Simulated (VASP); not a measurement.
All values below come from PBE GGA, VASP's PBE PAW potentials (set 64) (plane waves; VASP).

A VASP calculation is set up with these files.

### INCAR
```
ALGO=Normal
DIPOL=0.5 0.5 0.5
EDIFF=1E-5
EDIFFG=-0.03
ENCUT=400
GGA=PE
IBRION=2
IDIPOL=3
ISIF=2
ISMEAR=1
LASPH=T
LCHARG=F
LDIPOL=T
LREAL=F
LWAVE=T
NELM=100
NELMIN=4
NSW=50
PREC=Normal
SIGMA=0.1
SYSTEM=Na(111) slab
```

File KPOINTS:
```
Automatic mesh
0
Gamma
6 6 1
0 0 0
```

POSCAR:
```
Na(111) slab
1
    5.9240410628     0.0000000000    -0.0000000000
   -2.9620205314     5.1303697129    -0.0000000000
    0.0000000000    -0.0000000000    24.4236701822
Na
8
Direct
  0.6666670000   0.3333330000   0.3267120000
  0.3333330000   0.6666670000   0.3762230000
  0.0000000000   0.0000000000   0.4257340000
  0.6666670000   0.3333330000   0.4752450000
  0.3333330000   0.6666670000   0.5247550000
  0.0000000000   0.0000000000   0.5742660000
  0.6666670000   0.3333330000   0.6237770000
  0.3333330000   0.6666670000   0.6732880000
```

POTCAR, in this order: Na_pv (PBE.64 set). Program: vasp_std.

Output of the run:

OSZICAR:
```
...
DAV:   7    -0.951247321178E+01    0.75796E-06   -0.86824E-06   293   0.331E-02
   5 F= -.95124732E+01 E0= -.95107817E+01  d E =-.281725E-01
       N       E                     dE             d eps       ncg     rms          rms(c)
DAV:   1    -0.882664346906E+01    0.68583E+00   -0.26780E+02   541   0.111E+02    0.706E-01
DAV:   2    -0.948410222954E+01   -0.65746E+00   -0.66388E+00   518   0.174E+01    0.234E-01
DAV:   3    -0.949708185532E+01   -0.12980E-01   -0.12747E-01   587   0.251E+00    0.212E-01
DAV:   4    -0.949681503866E+01    0.26682E-03   -0.15785E-03   521   0.382E-01    0.167E-01
DAV:   5    -0.949695357271E+01   -0.13853E-03   -0.73892E-04   522   0.313E-01    0.614E-02
DAV:   6    -0.949706610645E+01   -0.11253E-03   -0.30356E-04   553   0.164E-01    0.319E-02
DAV:   7    -0.949706784394E+01   -0.17375E-05   -0.56540E-05   424   0.928E-02
   6 F= -.94970678E+01 E0= -.94960133E+01  d E =-.127672E-01
       N       E                     dE             d eps       ncg     rms          rms(c)
DAV:   1    -0.917038712283E+01    0.32668E+00   -0.17361E+02   561   0.853E+01    0.541E-01
DAV:   2    -0.950335705364E+01   -0.33297E+00   -0.33774E+00   464   0.132E+01    0.170E-01
DAV:   3    -0.951347116452E+01   -0.10114E-01   -0.10060E-01   549   0.238E+00    0.184E-01
DAV:   4    -0.951324604329E+01    0.22512E-03   -0.27423E-03   502   0.472E-01    0.146E-01
DAV:   5    -0.951308892148E+01    0.15712E-03   -0.12145E-03   483   0.550E-01    0.433E-02
DAV:   6    -0.951313789332E+01   -0.48972E-04   -0.21445E-04   475   0.138E-01    0.227E-02
DAV:   7    -0.951314759964E+01   -0.97063E-05   -0.41055E-05   314   0.451E-02
   7 F= -.95131476E+01 E0= -.95114414E+01  d E =-.288469E-01
       N       E                     dE             d eps       ncg     rms          rms(c)
DAV:   1    -0.950820696220E+01    0.49309E-02   -0.48646E+00   508   0.109E+01    0.849E-02
DAV:   2    -0.951575268293E+01   -0.75457E-02   -0.78627E-02   463   0.159E+00    0.203E-02
DAV:   3    -0.951604217229E+01   -0.28949E-03   -0.26641E-03   464   0.310E-01    0.263E-02
DAV:   4    -0.951604031513E+01    0.18572E-05   -0.12529E-04   369   0.658E-02    0.235E-02
DAV:   5    -0.951604801163E+01   -0.76965E-05   -0.45896E-05   397   0.716E-02
   8 F= -.95160480E+01 E0= -.95146534E+01  d E =-.290041E-02
       N       E                     dE             d eps       ncg     rms          rms(c)
DAV:   1    -0.951031520184E+01    0.57251E-02   -0.46211E+00   508   0.106E+01    0.845E-02
DAV:   2    -0.951749461574E+01   -0.71794E-02   -0.74406E-02   463   0.155E+00    0.194E-02
DAV:   3    -0.951777358438E+01   -0.27897E-03   -0.25226E-03   465   0.302E-01    0.247E-02
DAV:   4    -0.951777183234E+01    0.17520E-05   -0.11780E-04   370   0.644E-02    0.212E-02
DAV:   5    -0.951778041857E+01   -0.85862E-05   -0.39774E-05   395   0.661E-02
   9 F= -.95177804E+01 E0= -.95166913E+01  d E =-.463282E-02
       N       E                     dE             d eps       ncg     rms          rms(c)
DAV:   1    -0.948567130906E+01    0.32101E-01   -0.18616E+01   508   0.217E+01    0.182E-01
DAV:   2    -0.951902474022E+01   -0.33353E-01   -0.34088E-01   463   0.328E+00    0.462E-02
DAV:   3    -0.952026827013E+01   -0.12435E-02   -0.11955E-02   468   0.672E-01    0.582E-02
DAV:   4    -0.952026381898E+01    0.44512E-05   -0.55413E-04   465   0.140E-01    0.481E-02
DAV:   5    -0.952025825575E+01    0.55632E-05   -0.18438E-04   438   0.146E-01    0.818E-03
DAV:   6    -0.952026256104E+01   -0.43053E-05   -0.17369E-05   297   0.379E-02
  10 F= -.95202626E+01 E0= -.95197198E+01  d E =-.711496E-02
       N       E                     dE             d eps       ncg     rms          rms(c)
DAV:   1    -0.933558856867E+01    0.18467E+00   -0.76960E+01   499   0.470E+01    0.398E-01
DAV:   2    -0.951168754270E+01   -0.17610E+00   -0.17952E+00   470   0.803E+00    0.103E-01
DAV:   3    -0.951735607628E+01   -0.56685E-02   -0.55866E-02   490   0.154E+00    0.126E-01
DAV:   4    -0.951738440925E+01   -0.28333E-04   -0.25115E-03   523   0.310E-01    0.104E-01
DAV:   5    -0.951728063917E+01    0.10377E-03   -0.50726E-04   507   0.239E-01    0.321E-02
DAV:   6    -0.951730904656E+01   -0.28407E-04   -0.14220E-04   464   0.106E-01    0.182E-02
DAV:   7    -0.951731118553E+01   -0.21390E-05   -0.22189E-05   407   0.644E-02
  11 F= -.95173112E+01 E0= -.95169684E+01  d E =-.416359E-02
       N       E                     dE             d eps       ncg     rms          rms(c)
DAV:   1    -0.944189199651E+01    0.75417E-01   -0.38126E+01   516   0.321E+01    0.276E-01
DAV:   2    -0.951867888786E+01   -0.76787E-01   -0.78511E-01   471   0.496E+00    0.680E-02
DAV:   3    -0.952147899521E+01   -0.28001E-02   -0.27364E-02   476   0.100E+00    0.863E-02
DAV:   4    -0.952147048950E+01    0.85057E-05   -0.12729E-03   498   0.216E-01    0.710E-02
DAV:   5    -0.952138005767E+01    0.90432E-04   -0.31592E-04   444   0.184E-01    0.199E-02
DAV:   6    -0.952138498549E+01   -0.49278E-05   -0.50861E-05   466   0.508E-02
  12 F= -.95213850E+01 E0= -.95210743E+01  d E =-.823739E-02
       N       E                     dE             d eps       ncg     rms          rms(c)
DAV:   1    -0.951487014117E+01    0.65099E-02   -0.39589E+00   500   0.984E+00    0.704E-02
DAV:   2    -0.952100059033E+01   -0.61304E-02   -0.62493E-02   463   0.143E+00    0.181E-02
DAV:   3    -0.952122374891E+01   -0.22316E-03   -0.21047E-03   472   0.272E-01    0.242E-02
DAV:   4    -0.952122445204E+01   -0.70313E-06   -0.97691E-05   360   0.577E-02
  13 F= -.95212245E+01 E0= -.95209988E+01  d E =-.807685E-02
       N       E                     dE             d eps       ncg     rms          rms(c)
DAV:   1    -0.951792834689E+01    0.32954E-02   -0.22622E+00   516   0.743E+00    0.536E-02
DAV:   2    -0.952134441970E+01   -0.34161E-02   -0.34772E-02   462   0.108E+00    0.118E-02
DAV:   3    -0.952146886338E+01   -0.12444E-03   -0.11405E-03   472   0.198E-01    0.163E-02
DAV:   4    -0.952146965873E+01   -0.79536E-06   -0.53263E-05   360   0.432E-02
  14 F= -.95214697E+01 E0= -.95211843E+01  d E =-.832206E-02
       N       E                     dE             d eps       ncg     rms          rms(c)
DAV:   1    -0.952059193660E+01    0.87693E-03   -0.56455E-01   516   0.370E+00    0.217E-02
DAV:   2    -0.952142442657E+01   -0.83249E-03   -0.84250E-03   462   0.531E-01    0.748E-03
DAV:   3    -0.952145273249E+01   -0.28306E-04   -0.26756E-04   380   0.946E-02    0.937E-03
DAV:   4    -0.952145276939E+01   -0.36907E-07   -0.12770E-05   295   0.242E-02
  15 F= -.95214528E+01 E0= -.95212038E+01  d E =-.830517E-02
       N       E                     dE             d eps       ncg     rms          rms(c)
DAV:   1    -0.952129420264E+01    0.15853E-03   -0.12667E-01   516   0.175E+00    0.106E-02
DAV:   2    -0.952148103750E+01   -0.18683E-03   -0.18864E-03   463   0.251E-01    0.331E-03
DAV:   3    -0.952148732723E+01   -0.62897E-05   -0.59117E-05   377   0.440E-02    0.426E-03
DAV:   4    -0.952148722045E+01    0.10678E-06   -0.24175E-06   231   0.115E-02
  16 F= -.95214872E+01 E0= -.95212222E+01  d E =-.833962E-02
       N       E                     dE             d eps       ncg     rms          rms(c)
DAV:   1    -0.951486877152E+01    0.66186E-02   -0.51803E+00   490   0.116E+01    0.880E-02
DAV:   2    -0.952296169290E+01   -0.80929E-02   -0.82809E-02   464   0.171E+00    0.200E-02
DAV:   3    -0.952326489388E+01   -0.30320E-03   -0.27921E-03   514   0.330E-01    0.265E-02
DAV:   4    -0.952326308698E+01    0.18069E-05   -0.12841E-04   417   0.692E-02    0.215E-02
DAV:   5    -0.952326743561E+01   -0.43486E-05   -0.34205E-05   305   0.693E-02
  17 F= -.95232674E+01 E0= -.95231000E+01  d E =-.178022E-02
```

**OUTCAR**
```
------------------------ aborting loop because EDIFF is reached ----------------------------------------
  FORCE on cell =-STRESS in cart. coord.  units (eV):
  Direction    XX          YY          ZZ          XY          YZ          ZX
  --------------------------------------------------------------------------------------
  Total       -0.4322860     -0.4322860     -0.4976358     -0.0000000      0.0000000     -0.0000000
  in kB       -0.9330483     -0.9330482     -1.0740995     -0.0000000      0.0000000     -0.0000000
  external PRESSURE =      -0.9800653 kB  Pullay stress =       0.0000000 kB
  volume of cell :      742.30
      direct lattice vectors                 reciprocal lattice vectors
     5.924041063  0.000000000  0.000000000     0.168803692  0.097458863  0.000000000
    -2.962020531  5.130369713  0.000000000     0.000000000  0.194917726  0.000000000
     0.000000000  0.000000000 24.423670182     0.000000000  0.000000000  0.040943887
 POSITION                                       TOTAL-FORCE (eV/Angst)
 -----------------------------------------------------------------------------------
      2.96202      1.71012      8.14801        -0.000000     -0.000000      0.002994
     -0.00000      3.42025      9.36019         0.000000      0.000000     -0.010282
      0.00000      0.00000     10.27323        -0.000000      0.000000      0.017166
      2.96202      1.71012     11.57312         0.000000     -0.000000      0.002373
     -0.00000      3.42025     12.85055        -0.000000      0.000000     -0.002373
      0.00000      0.00000     14.15044        -0.000000      0.000000     -0.017166
      2.96202      1.71012     15.06348        -0.000000     -0.000000      0.010282
     -0.00000      3.42025     16.27566         0.000000      0.000000     -0.002994
 -----------------------------------------------------------------------------------
    total drift:                                0.000000      0.000000      0.000000
  FREE ENERGIE OF THE ION-ELECTRON SYSTEM (eV)
  ---------------------------------------------------
  free  energy   TOTEN  =        -9.5232674356 eV

  energy  without entropy=       -9.5227652713  energy(sigma->0) =       -9.52310005

 reached required accuracy - stopping structural energy minimisation
```
(Selected blocks of OUTCAR.)

**CONTCAR**
```
Na(111) slab
   1.00000000000000
     5.9240410627999998    0.0000000000000000    0.0000000000000000
    -2.9620205313999999    5.1303697129000003    0.0000000000000000
     0.0000000000000000    0.0000000000000000   24.4236701821999986
  Na
     8
Direct
     0.6666669999999968    0.3333330000000032    0.3336111228262897
     0.3333330000000032    0.6666669999999968    0.3832427426118543
     0.0000000000000000    0.0000000000000000    0.4206261381156442
     0.6666669999999968    0.3333330000000032    0.4738486392680400
     0.3333330000000032    0.6666669999999968    0.5261513607319599
     0.0000000000000000    0.0000000000000000    0.5793738618843556
     0.6666669999999968    0.3333330000000032    0.6167572573881458
     0.3333330000000032    0.6666669999999968    0.6663888771737103
```

### OUTCAR
```
 val. band max:       -1.3516421303   @ k =   0.3333   0.1667   0.0000

 cond. band min:      -1.1931419056   @ k =   0.3333   0.1667   0.0000


 Fermi energy:        -1.3160435630

 k-point     1 :       0.0000    0.0000    0.0000
  band No.  band energies     occupation
      1     -26.7265      2.00000
      2     -26.7265      2.00000
      3     -26.7121      2.00000
      4     -26.7121      2.00000
      5     -26.7121      2.00000
      6     -26.7121      2.00000
      7     -26.3555      2.00000
      8     -26.3549      2.00000
      9     -26.3380      2.00000
     10     -26.3379      2.00000
     11     -26.3379      2.00000
     12     -26.3379      2.00000
     13     -26.2755      2.00000
     14     -26.2754      2.00000
     15     -26.2697      2.00000
     16     -26.2680      2.00000
     17     -26.2627      2.00000
     18     -26.2626      2.00000
     19     -26.2193      2.00000
     20     -26.2172      2.00000
     21     -26.2172      2.00000
     22     -26.2172      2.00000
     23     -26.2172      2.00000
     24     -26.2132      2.00000
     25      -4.3736      2.00000
     26      -3.5846      2.00000
     27      -2.3098      2.00000
     28      -1.0528     -0.00125
     29       0.0971     -0.00000
     30       0.8885      0.00000
     31       0.8885      0.00000
     32       0.9875      0.00000
     33       1.0261      0.00000

 k-point     2 :       0.1667   -0.0000    0.0000
  band No.  band energies     occupation
      1     -26.7265      2.00000
      2     -26.7265      2.00000
      3     -26.7122      2.00000
      4     -26.7121      2.00000
      5     -26.7121      2.00000
      6     -26.7121      2.00000
      7     -26.3555      2.00000
      8     -26.3551      2.00000
      9     -26.3381      2.00000
     10     -26.3380      2.00000
     11     -26.3379      2.00000
     12     -26.3378      2.00000
     13     -26.2759      2.00000
     14     -26.2753      2.00000
     15     -26.2703      2.00000
...
```

The cell is a thin slab with vacuum, built from Na (bcc): (111) face.
